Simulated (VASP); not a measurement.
# 1T-HfTe2 monolayer and its bilayer

What are the lattice, gap and band positions of 1T-HfTe2 monolayer, and what does a second sheet change?

Program: VASP 6.6.1. Level of theory: PBE with D3(BJ); plane waves and PAW (Hf, Te), in the first sound run; inputs show where later runs differ. Results are calculated unless marked as measured.

Report form: the programs' logs are mostly left out.

### Step 1. Starting point

The cell holds 3 atoms: 1 Hf and 2 Te. Its edges and angles: a = 3.960 Å, b = 3.960 Å, c = 22.000 Å, α = 90.0°, β = 90.0°, γ = 120.0°. Vacuum lies along c.

### Step 2. Relaxing the monolayer

The sheet's cell relaxes in its plane with the atoms, while the vacuum is kept.

Contents of INCAR:

```
SYSTEM = HfTe2
PREC = Normal
ENCUT = 350
EDIFF = 1E-06
NELM = 120
ISMEAR = 0
SIGMA = 0.03
LREAL = .FALSE.
ALGO = Normal
GGA = PE
IVDW = 12
NBANDS = 14
LASPH = .TRUE.
LORBIT = 11
LWAVE = .FALSE.
LCHARG = .FALSE.
KPAR = 4
IBRION = 2
NSW = 50
ISIF = 3
EDIFFG = -0.015
POTIM = 0.4
IDIPOL = 3
LDIPOL = .TRUE.
DIPOL = 0.5 0.5 0.5
LATTICE_CONSTRAINTS = .TRUE. .TRUE. .FALSE.
```

Contents of POSCAR:

```
HfTe2
1.0
    3.9600000000      0.0000000000      0.0000000000
   -1.9800000000      3.4294605990      0.0000000000
    0.0000000000      0.0000000000     22.0000000000
Hf Te
1 2
Direct
    0.0000000000      0.0000000000      0.5000000000
    0.3333333333      0.6666666667      0.4181818182
    0.6666666667      0.3333333333      0.5818181818
```

Contents of KPOINTS:

```
Automatic mesh
0
Gamma
9 9 1
0 0 0
```

The projector-augmented-wave data sets are Hf and Te (PBE family, release 64).

Run with:

```bash
$ mpirun -np 4 vasp_std
```

The job ended after 58 s (4 MPI ranks of AMD EPYC 7R43, shared host; peak memory 0.72 GiB).

The data set Hf keeps the semicore shell frozen, which is cheaper and a little less accurate. The run keeps the 12 symmetry operations of its start, so it cannot find a distortion of lower symmetry.

Step by step:

| step | energy less that of the first step (eV) | largest force (eV/Å) | pressure (GPa) | volume (Å³) |
| --- | --- | --- | --- | --- |
| 1 | 0.0000 | 0.3942 | -0.73 | 298.77 |
| 2 | -0.0240 | 0.0233 | 0.11 | 288.65 |
| 3 | -0.0248 | 0.0471 | -0.02 | 290.10 |
| 4 | -0.0248 | 0.0550 | -0.03 | 290.27 |
| 5 | -0.0250 | 0.0456 | -0.02 | 290.55 |
| 6 | -0.0254 | 0.0128 | -0.01 | 291.41 |

| cell as run | before | after | change |
| --- | --- | --- | --- |
| a (Å) | 3.960 | 3.911 | -1.2 % |
| b (Å) | 3.960 | 3.911 | -1.2 % |

The atoms that moved most (Å, along periodic axes as changes of fractional coordinates times the final cell, across vacuum about the mean position):

| atom | dx | dy | dz | length |
| --- | --- | --- | --- | --- |
| Te2 | 0.000 | 0.000 | 0.021 | 0.021 |
| Te3 | 0.000 | 0.000 | -0.021 | 0.021 |

Final coordinates:

```cif
data_structure
_symmetry_space_group_name_H-M 'P 1'
_symmetry_Int_Tables_number 1
_cell_length_a 3.9109
_cell_length_b 3.9109
_cell_length_c 22.0000
_cell_angle_alpha 90.000
_cell_angle_beta 90.000
_cell_angle_gamma 120.000
_cell_volume 291.41
loop_
_atom_site_label
_atom_site_type_symbol
_atom_site_fract_x
_atom_site_fract_y
_atom_site_fract_z
_atom_site_occupancy
Hf1 Hf 0.00000 0.00000 0.50000 1
Te2 Te 0.33333 0.66667 0.41912 1
Te3 Te 0.66667 0.33333 0.58088 1
```

This step gave:

| Quantity | Value |
| --- | --- |
| electronic cycles | 59 |
| electrons | 16 |
| free energy (TOTEN) | -19.60 eV |
| energy at zero smearing | -19.60 eV |
| Fermi energy | -1.579 eV |
| metallic | yes |
| dipole moment | 0, 0, 0 e·Å |

The run ended after 6 ionic steps, 0.025 eV below its first step, once forces and stress met EDIFFG = -0.015.

### Step 3. A second relaxation

The plane waves were chosen for the start cell, so the relaxation is repeated from its end.

Changes to INCAR since step 2:

```diff
@@ -18,3 +18,3 @@
 IBRION = 2
-NSW = 50
+NSW = 30
 ISIF = 3
```

Contents of POSCAR:

```
HfTe2
1.0
    3.9108628569      0.0000000000      0.0000000000
   -1.9554314285      3.3869065848      0.0000000000
    0.0000000000      0.0000000000     22.0000000000
Hf Te
1 2
Direct
    0.0000000000      0.0000000000      0.5000000000
    0.3333333333      0.6666666667      0.4191187066
    0.6666666667      0.3333333333      0.5808812934
```

KPOINTS is that of step 2.

Run with:

```bash
$ mpirun -np 4 vasp_std
```

Elapsed: 18 s, on 4 MPI ranks; peak memory 0.68 GiB; 65 s of CPU time.

Little changed from the start: no atom moved by 0.005 Å and no cell edge by 0.1 %.

This step gave:

- electronic cycles: 21
- energy at zero smearing: -19.59 eV
- Fermi energy: -1.581 eV

The start already met the threshold, so nothing moved.

### Step 4. Vacuum level and density of states

A static run writes the electrostatic potential without exchange and correlation (LVHAR), which is flat in the vacuum and gives the level to count from. The dipole correction cancels the field that unlike faces would set up across the vacuum.

Contents of INCAR:

```
SYSTEM = HfTe2
PREC = Normal
ENCUT = 350
EDIFF = 1E-06
NELM = 120
ISMEAR = 0
SIGMA = 0.03
LREAL = .FALSE.
ALGO = Fast
GGA = PE
IVDW = 12
NBANDS = 14
LASPH = .TRUE.
LORBIT = 11
LWAVE = .FALSE.
LCHARG = .TRUE.
IDIPOL = 3
LDIPOL = .TRUE.
DIPOL = 0.5 0.5 0.5
LVHAR = .TRUE.
LVACPOTAV = .TRUE.
NEDOS = 1500
LELF = .TRUE.
```

POSCAR is that of step 3.

KPOINTS is that of step 3.

Contents of KPOINTS_OPT:

```
Line mode
14
Line-mode
Reciprocal
  0.00000000   0.00000000   0.00000000 GAMMA
  0.50000000   0.00000000   0.00000000 M

  0.50000000   0.00000000   0.00000000 M
  0.33333333   0.33333333   0.00000000 K

  0.33333333   0.33333333   0.00000000 K
  0.00000000   0.00000000   0.00000000 GAMMA
```

Run with:

```bash
$ mpirun -np 4 vasp_std
```

The job ended after 37 s (4 MPI ranks; peak memory 0.5 GiB).

Numbers from this step:

```yaml
vacuum_levels: 3.175, 3.175 eV
work_functions_of_the_upper_and_lower_face: 4.756, 4.756 eV
```

Electronic bands along the path, in eV, zero at the Fermi level; # counts the bands kept:

| point | #3 | #4 | #5 | #6 | #7 | #8 | #9 | #10 |
| --- | --- | --- | --- | --- | --- | --- | --- | --- |
| Γ | -1.94 | -1.46 | 0.52 | 0.52 | 0.99 | 0.99 | 0.99 | 3.89 |
| 0.46 of the way | -2.40 | -1.87 | -1.05 | -0.67 | 0.48 | 2.04 | 2.13 | 3.31 |
| M | -2.60 | -2.13 | -1.81 | -0.93 | -0.01 | 2.58 | 2.69 | 3.55 |
| 0.54 of the way | -2.71 | -2.43 | -2.23 | -1.91 | 1.02 | 2.43 | 2.49 | 3.55 |
| K | -3.65 | -2.52 | -2.16 | -2.16 | 1.67 | 2.13 | 2.13 | 3.93 |
| 0.54 of the way | -2.69 | -1.91 | -1.55 | -0.96 | 1.03 | 1.56 | 2.46 | 3.32 |
| Γ | -1.94 | -1.46 | 0.52 | 0.52 | 0.99 | 0.99 | 0.99 | 3.89 |

Of the projections kept (Hf, Te), the largest for each band there; the rest of the weight can lie on other orbitals:

| point | #3 | #4 | #5 | #6 | #7 | #8 | #9 | #10 |
| --- | --- | --- | --- | --- | --- | --- | --- | --- |
| Γ | Hf 0.58 | Te 0.92 | Te 0.95 | Te 0.95 | Hf 0.95 | Hf 0.95 | Hf 0.88 | Te 0.53 |
| M | Te 0.55 | Hf 0.51 | Te 0.83 | Te 0.84 | Hf 0.83 | Hf 0.99 | Hf 0.98 | Hf 0.74 |
| K | Te 0.61 | Te 0.78 | Te 0.65 | Te 0.65 | Hf 0.97 | Hf 0.83 | Hf 0.83 | Hf 0.82 |
| Γ | Hf 0.58 | Te 0.92 | Te 0.95 | Te 0.95 | Hf 0.95 | Hf 0.95 | Hf 0.88 | Te 0.53 |

Zero at the Fermi level. The planar average of the electrostatic potential by height:

height (Å), planar average of the electrostatic potential (eV) and a bar from the least value:
```
        0        4.8 ##############################
        1        4.8 ##############################
        2        4.8 ##############################
        3        4.8 ##############################
        4        4.8 ##############################
        5        4.8 ##############################
        6        4.8 ##############################
        7        4.7 ##############################
        8        3.0 ###########################
        9      -12.7 
       10       -5.4 #############
       11       -6.2 ###########
       12       -5.4 #############
       13      -12.7 
       14        3.0 ###########################
       15        4.7 ##############################
       16        4.8 ##############################
       17        4.8 ##############################
       18        4.8 ##############################
       19        4.8 ##############################
       20        4.8 ##############################
       21        4.8 ##############################
```

Density of states in the PAW spheres, an atom over height of the layer and energy from the Fermi level.

Values in states/eV, 22 rows by 3 columns, each cell a mean:
```
0.07 0.33 0.07
0.11 0.51 0.11
0.01 0.02 0.01
0.38 0.32 0.38
0.44 0.23 0.44
0.76 0.64 0.76
0.79 1.18 0.79
0.79 1.13 0.79
0.60 0.80 0.60
0.26 0.38 0.26
0.44 0.49 0.44
0.44 0.52 0.44
0.27 0.41 0.27
0.18 0.29 0.18
0.07 0.12 0.07
0.00 0.00 0.00
0.00 0.00 0.00
0.00 0.00 0.00
0.00 0.00 0.00
0.00 0.00 0.00
0.00 0.00 0.00
0.00 0.00 0.00
```
Columns: height of the layer (Å) from 9.2 to 12.8; rows upwards: energy from the Fermi level (eV) from -7.9 to 0.5.

Valence density in the ca plane at fractional y = 0.000, with atoms of Hf within 0.2 Å of it. It is the smooth field of the valence electrons, not physical close to the nuclei.

Ten even steps from '0' (0.00 e/Å³) to '9' (0.35 e/Å³), each cell a mean:
```
00000000000000000011234555543221000000000000
00000000000000000123445655654432100000000000
00000000000000000235666544566653200000000000
00000000000000001357886433468875310000000000
00000000000000001369986433468996410000000000
00000000000000001368986433468986310000000000
00000000000000001246776433467764210000000000
00000000000000000123555544555542100000000000
00000000000000000012335655654321000000000000
00000000000000000011223455433211000000000000
```
Columns run along c (16.0 Å, from fractional 0.10 to 0.82 of the cell), rows up along a (3.9 Å). Atoms in or near the plane, at fractional coordinates: Hf at (0.50, 0.00).

ELF in the ca plane at fractional y = 0.000, with atoms of Hf within 0.2 Å of it. It is the smooth field of the valence electrons, not physical close to the nuclei.

Ten even steps from '0' (0.00) to '9' (0.82), each cell a mean:
```
00000000000000000011210000001221000000000000
00000000000000001234543100134543210000000000
00000000000000013577886311367887542000000000
00000000000000246899998532589999874200000000
00000000000001257999998643689999986310000000
00000000000000247999998633589999975210000000
00000000000000124688987421478988753100000000
00000000000000001346664200246665321000000000
00000000000000000112321000012332100000000000
00000000000000000001100000000110000000000000
```
Columns run along c (16.0 Å, from fractional 0.10 to 0.82 of the cell), rows up along a (3.9 Å). Atoms in or near the plane, at fractional coordinates: Hf at (0.50, 0.00).

The map of layer states is cut here 0.5 eV above the Fermi level, so it leaves out the states above that.

The vacuum level lies 4.76 eV above the Fermi level at the upper face; both faces agree, as the slab has next to no dipole.

The program found no field-free point at its default tolerance, but its printed level agrees with the flat part of the planar average.

On this mesh the fine structure of the density of states is sampling noise, and high empty states may be cut by the number of bands.

### Step 5. The slab in a field, field -0.1

A field across the slab, with the atoms held, gives the electronic response: the dipole changes linearly with the field, and the energy has a linear term from the slab's own dipole and a quadratic one from its polarisability.

Changes to INCAR since step 4:

```diff
@@ -15,3 +15,4 @@
 LWAVE = .FALSE.
-LCHARG = .TRUE.
+LCHARG = .FALSE.
+KPAR = 4
 IDIPOL = 3
@@ -19,5 +20,2 @@
 DIPOL = 0.5 0.5 0.5
-LVHAR = .TRUE.
-LVACPOTAV = .TRUE.
-NEDOS = 1500
-LELF = .TRUE.
+EFIELD = -0.1
```

POSCAR is that of step 4.

KPOINTS is that of step 4.

Run with:

```bash
$ mpirun -np 4 vasp_std
```

It took 19 s on 4 MPI ranks; peak memory 0.68 GiB.

Numbers from this step:

```
energy at zero smearing : -19.60 eV
Fermi energy            : -1.582 eV
dipole moment           : 0, 0, -0.04458 e·Å
```

VASP counts the dipole in electrons times Å, so a positive number points the physical dipole along −c. A positive EFIELD is likewise a physical field along −c.

Energy at zero smearing: -19.59712 eV.

### Step 6. The slab in a field, field 0.1

Changes to INCAR since step 5:

```diff
@@ -20,2 +20,2 @@
 DIPOL = 0.5 0.5 0.5
-EFIELD = -0.1
+EFIELD = 0.1
```

POSCAR is that of step 5.

KPOINTS is that of step 5.

Run with:

```bash
$ mpirun -np 4 vasp_std
```

The job ended after 20 s (4 MPI ranks; peak memory 0.66 GiB; 74 s of CPU time).

This step gave:

* dipole moment: 0, 0, 0.04452 e·Å

Energy at zero smearing: -19.59712 eV.

### Step 7. With spin-orbit coupling

This step: PBE with D3(BJ), spin-orbit coupling; plane waves and PAW (Hf, Te) (VASP 6.6.1).

For heavy elements spin-orbit coupling shifts the highest filled levels.

Changes to INCAR since step 6:

```diff
@@ -11,5 +11,9 @@
 IVDW = 12
-NBANDS = 14
+LNONCOLLINEAR = .TRUE.
+MAGMOM = 0 0 0 0 0 0 0 0 0
+NBANDS = 28
+GGA_COMPAT = .FALSE.
 LASPH = .TRUE.
-LORBIT = 11
+LSORBIT = .TRUE.
+LMAXMIX = 4
 LWAVE = .FALSE.
@@ -20,2 +24 @@
 DIPOL = 0.5 0.5 0.5
-EFIELD = 0.1
```

POSCAR is that of step 6.

KPOINTS is that of step 6.

KPOINTS_OPT is that of step 4.

Run with:

```bash
$ mpirun -np 4 vasp_ncl
```

The job ended after 2.2 min (4 MPI ranks; peak memory 1.8 GiB; 8.7 min of CPU time).

This step gave:

```yaml
electronic_cycles: 23
free_energy_toten: -19.89 eV
energy_at_zero_smearing: -19.89 eV
fermi_energy: -1.537 eV
dipole_moment: 0, 0, 0 e·Å
```

On-site spin-orbit energy by atom:

| atom | on-site spin-orbit energy (eV) |
| --- | --- |
| Hf1 | -0.194 |
| Te2 | -0.208 |
| Te3 | -0.208 |

### Step 8. All levels side by side

Times are for 4 MPI ranks of AMD EPYC 7R43, shared host. Results by setting:

| no. | run | electronic cycles | bands | free energy (TOTEN) (eV) | pressure (GPa) | time | memory (GiB) |
| --- | --- | --- | --- | --- | --- | --- | --- |
| 1 | work function of the clean slab | 21 | 16 | -19.60 | -0.01277 | 37 s | 0.5 |
| 2 | field series | 21 | 14 | -19.60 | -0.01254 | 19 s | 0.68 |
| 3 | field series | 21 | 14 | -19.60 | -0.01158 | 20 s | 0.66 |
| 4 | with spin orbit coupling | 23 | 28 | -19.89 | -0.04059 | 2.2 min | 1.8 |

### Step 9. A rigid stacking

This step: PBE with D3(BJ); plane waves and PAW (Hf, Te) (VASP 6.6.1).

System of this step: bilayer of 1T-HfTe2 monolayer. The cell holds 6 atoms: 2 Hf and 4 Te. Cell: a = 3.911 Å, b = 3.911 Å, c = 27.218 Å, α = 90.0°, β = 90.0°, γ = 120.0°. upper sheet same orientation, shifted by (0.00, 0.00). Vacuum lies along c.

Two rigid sheets are set at a typed distance in several high-symmetry stackings, to find where to start. The upper sheet is shifted or turned in the plane and never flipped over.

Contents of INCAR:

```
SYSTEM = HfTe2
PREC = Normal
ENCUT = 350
EDIFF = 1E-05
NELM = 120
ISMEAR = 0
SIGMA = 0.03
LREAL = .FALSE.
ALGO = Fast
GGA = PE
IVDW = 12
NBANDS = 22
LASPH = .TRUE.
LORBIT = 11
LWAVE = .FALSE.
LCHARG = .FALSE.
KPAR = 4
IDIPOL = 3
LDIPOL = .TRUE.
DIPOL = 0.5 0.5 0.5
```

Contents of POSCAR:

```
HfTe2
1.0
    3.9108628569      0.0000000000      0.0000000000
   -1.9554314285      3.3869065848      0.0000000000
    0.0000000000      0.0000000000     27.2175538192
Hf Te
2 4
Direct
    0.0000000000      0.0000000000      0.3776749600
    0.0000000000      0.0000000000      0.6223250400
    0.3333333300      0.6666666700      0.3122984500
    0.6666666700      0.3333333300      0.4430514600
    0.3333333300      0.6666666700      0.5569485400
    0.6666666700      0.3333333300      0.6877015500
```

KPOINTS is that of step 7.

Run with:

```bash
$ mpirun -np 4 vasp_std
```

Run time: 31 s. Hardware: 4 MPI ranks; peak memory 0.8 GiB.

This step gave:

```
electronic cycles       : 21
electrons               : 32
free energy (TOTEN)     : -39.60 eV
energy at zero smearing : -39.60 eV
Fermi energy            : 0.3376 eV
```

Force by atom:

| atom | x (eV/Å) | y (eV/Å) | z (eV/Å) | size |
| --- | --- | --- | --- | --- |
| Hf1 | 0.0000 | 0.0000 | 0.0834 | 0.0834 |
| Hf2 | 0.0000 | 0.0000 | -0.0834 | 0.0834 |
| Te3 | 0.0000 | 0.0000 | -0.0233 | 0.0233 |
| Te4 | 0.0000 | 0.0000 | -0.0127 | 0.0127 |
| Te5 | 0.0000 | 0.0000 | 0.0127 | 0.0127 |
| Te6 | 0.0000 | 0.0000 | 0.0233 | 0.0233 |

Energy at zero smearing: -39.59814 eV.

### Step 10. A rigid stacking

INCAR is that of step 9.

Contents of POSCAR:

```
HfTe2
1.0
    3.9108628569      0.0000000000      0.0000000000
   -1.9554314285      3.3869065848      0.0000000000
    0.0000000000      0.0000000000     27.2175538192
Hf Te
2 4
Direct
    0.0000000000      0.0000000000      0.3776749600
    0.3333333300      0.6666666700      0.6223250400
    0.3333333300      0.6666666700      0.3122984500
    0.6666666700      0.3333333300      0.4430514600
    0.6666666700      0.3333333300      0.5569485400
    0.0000000000      1.0000000000      0.6877015500
```

KPOINTS is that of step 9.

Run with:

```bash
$ mpirun -np 4 vasp_std
```

Wall time 29 s (4 MPI ranks); peak memory 0.82 GiB; 1.9 min of CPU time.

Energy at zero smearing: -39.20144 eV.

### Step 11. A rigid stacking

INCAR is that of step 10.

Contents of POSCAR:

```
HfTe2
1.0
    3.9108628569      0.0000000000      0.0000000000
   -1.9554314285      3.3869065848      0.0000000000
    0.0000000000      0.0000000000     27.2175538192
Hf Te
2 4
Direct
    0.0000000000      0.0000000000      0.3776749600
    0.6666666700      0.3333333300      0.6223250400
    0.3333333300      0.6666666700      0.3122984500
    0.6666666700      0.3333333300      0.4430514600
    1.0000000000      0.0000000000      0.5569485400
    0.3333333300      0.6666666700      0.6877015500
```

KPOINTS is that of step 10.

Run with:

```bash
$ mpirun -np 4 vasp_std
```

Elapsed: 36 s, on 4 MPI ranks; peak memory 0.8 GiB.

Energy at zero smearing: -39.53276 eV.

### Step 12. A rigid stacking

INCAR is that of step 11.

Contents of POSCAR:

```
HfTe2
1.0
    3.9108628569      0.0000000000      0.0000000000
   -1.9554314285      3.3869065848      0.0000000000
    0.0000000000      0.0000000000     27.2175538192
Hf Te
2 4
Direct
    0.0000000000      0.0000000000      0.3776749600
    0.0000000000      0.0000000000      0.6223250400
    0.3333333300      0.6666666700      0.3122984500
    0.6666666700      0.3333333300      0.4430514600
    0.6666666700      0.3333333300      0.5569485400
    0.3333333300      0.6666666700      0.6877015500
```

KPOINTS is that of step 11.

Run with:

```bash
$ mpirun -np 4 vasp_std
```

It took 33 s on 4 MPI ranks; peak memory 0.8 GiB; 2.1 min of CPU time.

Energy at zero smearing: -39.20781 eV.

### Step 13. A rigid stacking

INCAR is that of step 12.

Contents of POSCAR:

```
HfTe2
1.0
    3.9108628569      0.0000000000      0.0000000000
   -1.9554314285      3.3869065848      0.0000000000
    0.0000000000      0.0000000000     27.2175538192
Hf Te
2 4
Direct
    0.0000000000      0.0000000000      0.3776749600
    0.3333333300      0.6666666700      0.6223250400
    0.3333333300      0.6666666700      0.3122984500
    0.6666666700      0.3333333300      0.4430514600
    0.0000000000      1.0000000000      0.5569485400
    0.6666666700      0.3333333300      0.6877015500
```

KPOINTS is that of step 12.

Run with:

```bash
$ mpirun -np 4 vasp_std
```

The job ended after 35 s (4 MPI ranks; peak memory 0.81 GiB).

Energy at zero smearing: -39.55607 eV.

### Step 14. Relaxing the bilayer

The lowest stacking relaxes at the monolayer's lattice.

Changes to INCAR since step 13:

```diff
@@ -3,3 +3,3 @@
 ENCUT = 350
-EDIFF = 1E-05
+EDIFF = 1E-06
 NELM = 120
@@ -17,2 +17,8 @@
 KPAR = 4
+IBRION = 2
+NSW = 50
+ISIF = 2
+EDIFFG = -0.015
+POTIM = 0.4
+MAXMIX = 40
 IDIPOL = 3
```

Contents of POSCAR:

```
HfTe2
1.0
    3.9108628569      0.0000000000      0.0000000000
   -1.9554314285      3.3869065848      0.0000000000
    0.0000000000      0.0000000000     27.2175538192
Hf Te
2 4
Direct
    0.0000000000      0.0000000000      0.3776749600
    0.0000000000      0.0000000000      0.6223250400
    0.3333333300      0.6666666700      0.3122984500
    0.6666666700      0.3333333300      0.4430514600
    0.3333333300      0.6666666700      0.5569485400
    0.6666666700      0.3333333300      0.6877015500
```

KPOINTS is that of step 13.

Run with:

```bash
$ mpirun -np 4 vasp_std
```

It took 4.3 min on 4 MPI ranks; peak memory 0.86 GiB; 17 min of CPU time.

The steps of the relaxation:

| step | energy less that of the first step (eV) | largest force (eV/Å) |
| --- | --- | --- |
| 1 | 0.0000 | 0.0836 |
| 2 | -0.0004 | 0.0317 |
| 3 | -0.0004 | 0.0231 |
| 4 | -0.0004 | 0.0246 |
| 5 | -0.0005 | 0.0217 |
| 6 | -0.0007 | 0.0238 |
| 7 | -0.0010 | 0.0360 |
| 8 | -0.0010 | 0.0626 |
| 9 | -0.0011 | 0.0540 |
| 10 | -0.0011 | 0.0540 |
| 11 | -0.0013 | 0.0489 |
| 12 | -0.0016 | 0.0383 |
| 13 | -0.0020 | 0.0246 |
| 14 | -0.0021 | 0.0304 |
| 15 | -0.0022 | 0.0250 |
| 16 | -0.0022 | 0.0263 |
| 17 | -0.0022 | 0.0031 |

The atoms that moved most (Å):

| atom | dx | dy | dz | length |
| --- | --- | --- | --- | --- |
| Hf1 | 0.000 | 0.000 | 0.044 | 0.044 |
| Hf2 | 0.000 | 0.000 | -0.044 | 0.044 |
| Te6 | 0.000 | 0.000 | -0.040 | 0.040 |
| Te3 | 0.000 | 0.000 | 0.040 | 0.040 |
| Te5 | 0.000 | 0.000 | -0.036 | 0.036 |
| Te4 | 0.000 | 0.000 | 0.036 | 0.036 |

The relaxed structure:

```xyz
6
Lattice="3.9109 0.0000 0.0000 -1.9554 3.3869 0.0000 0.0000 0.0000 27.2176" Properties=species:S:1:pos:R:3
Hf    0.0000    0.0000   10.3236
Hf    0.0000    0.0000   16.8940
Te    0.0000    2.2579    8.5398
Te    1.9554    1.1290   12.0952
Te    0.0000    2.2579   15.1223
Te    1.9554    1.1290   18.6778
```

This step gave:

| Quantity | Value |
| --- | --- |
| electronic cycles | 148 |
| free energy (TOTEN) | -39.60 eV |
| energy at zero smearing | -39.60 eV |
| Fermi energy | 0.3352 eV |
| dipole moment | 0, 0, 0 e·Å |

The run ended after 17 ionic steps, 0.002 eV below its first step, once the forces on the free atoms met EDIFFG = -0.015.

[end of part 1 of 2]

[Lines on the potential files, build, host, timing and source positions are cut from VASP's logs without a mark.]

[Logs are printed without paths, hosts, clocks, repeated set-up lines and the standing remarks that a program may print on its own settings, such as how far it seeks lower states.]

[Hosts, paths, dates, database ids (printed as entryN), source tags and the programs' standing remarks are cut or masked in the printed files.]

[Runs that stopped without an error message from VASP are left out.]

[In band tables of VASP the shares of atoms and orbitals are scaled to a sum of 1 inside the atoms' spheres.]
